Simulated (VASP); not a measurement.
Method: PBE GGA, VASP's PBE PAW potentials (set 64) (plane waves; VASP).

The input files of a VASP run:

**INCAR**
```
! general
SYSTEM =SnTe
PREC   =Accurate
ENCUT  =500
LREAL  =.FALSE.
LASPH  =.TRUE.

! electronic loop
EDIFF  =1E-6
NELM   =100
ALGO   =Normal
LMAXMIX=4

! smearing
ISMEAR =0
SIGMA  =0.05

! functional
GGA    =PE

! ions
IBRION =2
NSW    =40
ISIF   =3
EDIFFG =-0.02
PSTRESS=200

! output
LWAVE  =.FALSE.
LCHARG =.FALSE.
```

File KPOINTS:
```
Automatic
0
gamma
  8 8 8
0 0 0
```

POSCAR:
```
SnTe
1
    0.0000000000     3.0292633609     3.0292633609
    3.0292633609    -0.0000000000     3.0292633609
    3.0292633609     3.0292633609     0.0000000000
Sn Te
1 1
Direct
  0.0000000000   0.0000000000   0.0000000000
  0.5000000000   0.5000000000   0.5000000000
```

POTCAR, in this order: Sn_d Te (PBE.64 set). Program: vasp_std.

The run wrote:

File OSZICAR:
```
       N       E                     dE             d eps       ncg     rms          rms(c)
DAV:   1     0.125027106189E+03    0.12503E+03   -0.95366E+03   812   0.168E+03
DAV:   2     0.355251676612E+01   -0.12147E+03   -0.11898E+03   848   0.383E+02
DAV:   3    -0.700700070669E+01   -0.10560E+02   -0.10314E+02  1052   0.987E+01
DAV:   4    -0.730768067776E+01   -0.30068E+00   -0.30042E+00   922   0.176E+01
DAV:   5    -0.731761260424E+01   -0.99319E-02   -0.99317E-02  1138   0.317E+00    0.645E+00
DAV:   6    -0.728918991435E+01    0.28423E-01   -0.64103E-02  1110   0.220E+00    0.400E+00
DAV:   7    -0.728992322824E+01   -0.73331E-03   -0.40389E-02  1016   0.135E+00    0.424E-01
DAV:   8    -0.728917337887E+01    0.74985E-03   -0.68724E-03  1020   0.798E-01    0.198E-01
DAV:   9    -0.728930024702E+01   -0.12687E-03   -0.41396E-04   986   0.234E-01    0.944E-02
DAV:  10    -0.728929499280E+01    0.52542E-05   -0.34817E-05  1108   0.800E-02    0.380E-02
DAV:  11    -0.728929593693E+01   -0.94413E-06   -0.65451E-06   908   0.287E-02
   1 F= -.34927940E+00 E0= -.34927692E+00  d E =-.349279E+00
       N       E                     dE             d eps       ncg     rms          rms(c)
DAV:   1    -0.177056197586E+02   -0.10416E+02   -0.20601E+02  1022   0.194E+02    0.243E+01
DAV:   2    -0.723130575912E+01    0.10474E+02   -0.25019E+01   992   0.164E+02    0.824E+00
DAV:   3    -0.550373365956E+01    0.17276E+01   -0.35119E+00  1010   0.336E+01    0.245E+00
DAV:   4    -0.536876420149E+01    0.13497E+00   -0.38021E-01  1236   0.666E+00    0.227E+00
DAV:   5    -0.535880750429E+01    0.99567E-02   -0.13517E-02   948   0.114E+00    0.125E+00
DAV:   6    -0.535249139078E+01    0.63161E-02   -0.75361E-03  1256   0.119E+00    0.153E-01
DAV:   7    -0.535244809185E+01    0.43299E-04   -0.49832E-04   954   0.251E-01    0.580E-02
DAV:   8    -0.535244326992E+01    0.48219E-05   -0.62169E-05   968   0.832E-02    0.234E-02
DAV:   9    -0.535244024870E+01    0.30212E-05   -0.55022E-06   938   0.377E-02    0.989E-03
DAV:  10    -0.535243872689E+01    0.15218E-05   -0.92270E-07   454   0.855E-03    0.199E-03
DAV:  11    -0.535243899802E+01   -0.27112E-06   -0.27411E-07   424   0.924E-03
   2 F= -.16750742E-01 E0= -.15684194E-01  d E =0.332529E+00
       N       E                     dE             d eps       ncg     rms          rms(c)
DAV:   1    -0.109460891147E+02   -0.55937E+01   -0.11076E+02  1010   0.239E+02    0.126E+01
DAV:   2    -0.776561548852E+01    0.31805E+01   -0.56478E+00   992   0.422E+01    0.522E+00
DAV:   3    -0.686231633918E+01    0.90330E+00   -0.25844E+00  1094   0.258E+01    0.798E-01
DAV:   4    -0.683844046748E+01    0.23876E-01   -0.82887E-02   860   0.256E+00    0.119E+00
DAV:   5    -0.682687670990E+01    0.11564E-01   -0.64318E-03  1160   0.792E-01    0.480E-01
DAV:   6    -0.682559063280E+01    0.12861E-02   -0.37177E-03  1016   0.105E+00    0.389E-02
DAV:   7    -0.682557722359E+01    0.13409E-04   -0.69780E-05   824   0.852E-02    0.188E-02
DAV:   8    -0.682557963844E+01   -0.24148E-05   -0.68437E-06   968   0.241E-02    0.660E-03
DAV:   9    -0.682558010481E+01   -0.46637E-06   -0.83160E-07   406   0.161E-02
   3 F= -.53406377E+00 E0= -.53346002E+00  d E =-.184784E+00
       N       E                     dE             d eps       ncg     rms          rms(c)
DAV:   1    -0.679848694893E+01    0.27093E-01   -0.93444E-02  1028   0.548E+00    0.411E-01
DAV:   2    -0.679514278463E+01    0.33442E-02   -0.57153E-03   992   0.149E+00    0.161E-01
DAV:   3    -0.679431367139E+01    0.82911E-03   -0.21705E-03  1028   0.821E-01    0.305E-02
DAV:   4    -0.679429342128E+01    0.20250E-04   -0.86638E-05   944   0.877E-02    0.333E-02
DAV:   5    -0.679428772335E+01    0.56979E-05   -0.58785E-06  1078   0.241E-02    0.108E-02
DAV:   6    -0.679428828032E+01   -0.55697E-06   -0.82253E-07   406   0.140E-02
   4 F= -.53473734E+00 E0= -.53413449E+00  d E =-.185458E+00
```

OUTCAR:
```
------------------------ aborting loop because EDIFF is reached ----------------------------------------
  FORCE on cell =-STRESS in cart. coord.  units (eV):
  Direction    XX          YY          ZZ          XY          YZ          ZX
  --------------------------------------------------------------------------------------
  Total        6.2244822      6.2244822      6.2244822      0.0000000      0.0000000     -0.0000000
  in kB      198.8795118    198.8795118    198.8795118      0.0000000      0.0000000     -0.0000000
  external PRESSURE =      -1.1204882 kB  Pullay stress =     200.0000000 kB
  volume of cell :       50.14
      direct lattice vectors                 reciprocal lattice vectors
     0.000000000  2.926832865  2.926832865    -0.170833123  0.170833123  0.170833123
     2.926832865  0.000000000  2.926832865     0.170833123 -0.170833123  0.170833123
     2.926832865  2.926832865  0.000000000     0.170833123  0.170833123 -0.170833123
 POSITION                                       TOTAL-FORCE (eV/Angst)
 -----------------------------------------------------------------------------------
      5.85367      2.92683      2.92683         0.000000      0.000000     -0.000000
      2.92683      2.92683      2.92683        -0.000000     -0.000000      0.000000
 -----------------------------------------------------------------------------------
    total drift:                                0.000000     -0.000000     -0.000000
  FREE ENERGIE OF THE ION-ELECTRON SYSTEM (eV)
  ---------------------------------------------------
  free  energy   TOTEN  =        -6.7942882803 eV

  energy  without entropy=       -6.7930825809  energy(sigma->0) =       -6.79368543
  enthalpy is  TOTEN    =        -0.5347373433 eV   P V=        6.2595509370

 reached required accuracy - stopping structural energy minimisation
```
(Selected blocks of OUTCAR.)

File CONTCAR:
```
SnTe
   1.00000000000000
     0.0000000000000000    2.9268328646686417    2.9268328646686417
     2.9268328646686417    0.0000000000000000    2.9268328646686417
     2.9268328646686417    2.9268328646686417    0.0000000000000000
  Sn              Te
     1     1
Direct
     0.0000000000000000    1.0000000000000000    1.0000000000000000
     0.5000000000000000    0.5000000000000000    0.5000000000000000
```

Energy and stress use the plane-wave basis of the starting cell.

The compound is SnTe in the rock salt structure, which distorts at low temperature. This run relaxes it under an external pressure of 20 GPa, where rock salt is no longer the stable phase of SnTe, so the result describes a compressed rock salt cell and not the structure found at that pressure. Symmetry was kept, so distortions that lower it aren't found.
